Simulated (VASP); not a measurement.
```yaml
crystal:
  lattice:
    - [0.00000, 2.74112, 2.74112]
    - [2.74112, 0.00000, 2.74112]
    - [2.74112, 2.74112, 0.00000]
  atoms:
    - { symbol: Sc, position: [0.00000, 0.00000, 0.00000] }
    - { symbol: As, position: [0.50000, 0.50000, 0.50000] }
```

The base run (VASP): PBE GGA, plane waves, VASP's PBE PAW potentials (set 64). Settings: 400 eV cut-off, 10×10×10 Γ-centred mesh, first-order Methfessel-Paxton smearing of 0.10 eV, potentials Sc_sv As.

One setting is varied; ΔE counts from the most expensive setting. The base run took about 30 core-seconds. The timings are rough (shared machines, no repeats); factors under 2 mean little.

The pressure holds a Pulay error that falls with the cut-off, as the column shows.

```csv
setting,cost over the base run,electronic steps,ΔE (meV/atom),pressure (GPa)
ENCUT = 300,within a factor of 2,13,0.9,0.07
ENCUT = 350,within a factor of 2,13,0.8,0.15
base run,reference,13,0.4,0.28
ENCUT = 450,within a factor of 2,13,0.3,0.31
ENCUT = 550,within a factor of 2,13,0.1,0.34
ENCUT = 750,about 2 times,13,0.0,0.35
ENCUT = 700,about 2 times,13,0.0,0.35
```

Left out are runs that failed, have no time on record or changed the cell.

The structure comes from a computed database's ScAs entry (Fm-3m); how it stands against other phases isn't given here. The cell was not relaxed at this level.
